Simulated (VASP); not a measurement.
Here is the system:

```
CELL_PARAMETERS angstrom
      0.00000     2.12345     2.12345
      2.12345     0.00000     2.12345
      2.12345     2.12345     0.00000
ATOMIC_POSITIONS crystal
  Mg 0.00000 0.00000 0.00000
  O  0.50000 0.50000 0.50000
```

These are PBE GGA, VASP's PBE PAW potentials (set 64) (plane waves; VASP) values and carry that method's errors. Settings: 600 eV cut-off, 10×10×10 Γ-centred mesh, Gaussian smearing of 0.050 eV, potentials Mg O.

Each row applies one change to this cell, which was relaxed at other settings and keeps the small stress of the first row; at a fixed cut-off the stress holds a Pulay part, so it need not integrate to ΔE exactly. Stress is in GPa, positive when the cell is compressed; gaps are those on the k-mesh, and 0.00 means metallic.

```
change                                    ΔE (meV/atom)         σxx         σyy         σzz  largest shear component, with its sign (GPa)    gap (eV)
----------------------------------------  -------------  ----------  ----------  ----------  --------------------------------------------  ----------
none                                                0.0       -0.24       -0.24       -0.24                                          0.00        4.49
shear strain γ_yz = +2.0 %                          1.7       -0.28       -0.19       -0.19                                         -2.87        4.41
biaxial strain of -1.0 % in the xz plane     (withheld)  (withheld)  (withheld)  (withheld)                                    (withheld)  (withheld)
shear strain γ_xy = -4.0 %                   (withheld)  (withheld)  (withheld)  (withheld)                                    (withheld)  (withheld)
uniaxial strain of -4.0 % along x                  15.9       13.91        3.70        3.70                                          0.00        4.84
biaxial strain of -2.0 % in the xy plane            9.7        8.08        8.08        3.55                                          0.00        4.85
biaxial strain of +1.0 % in the xy plane            1.9       -3.65       -3.65       -2.01                                          0.00        4.30
```

Task: Some entries are withheld; supply them.

Result: 
- shear strain γ_xy = -4.0 %, ΔE (meV/atom): 6.9
- shear strain γ_xy = -4.0 %, σxx: -0.05
- shear strain γ_xy = -4.0 %, σyy: -0.05
- shear strain γ_xy = -4.0 %, σzz: -0.39
- shear strain γ_xy = -4.0 %, largest shear component, with its sign (GPa): 5.74
- shear strain γ_xy = -4.0 %, gap (eV): 4.32
- biaxial strain of -1.0 % in the xz plane, ΔE (meV/atom): 2.4
- biaxial strain of -1.0 % in the xz plane, σxx: 3.65
- biaxial strain of -1.0 % in the xz plane, σyy: 1.61
- biaxial strain of -1.0 % in the xz plane, σzz: 3.65
- biaxial strain of -1.0 % in the xz plane, largest shear component, with its sign (GPa): 0.00
- biaxial strain of -1.0 % in the xz plane, gap (eV): 4.67

Failed runs are left out, and for metals the shear rows, which the mesh's noise covers.

The compound is MgO in the rock salt structure.
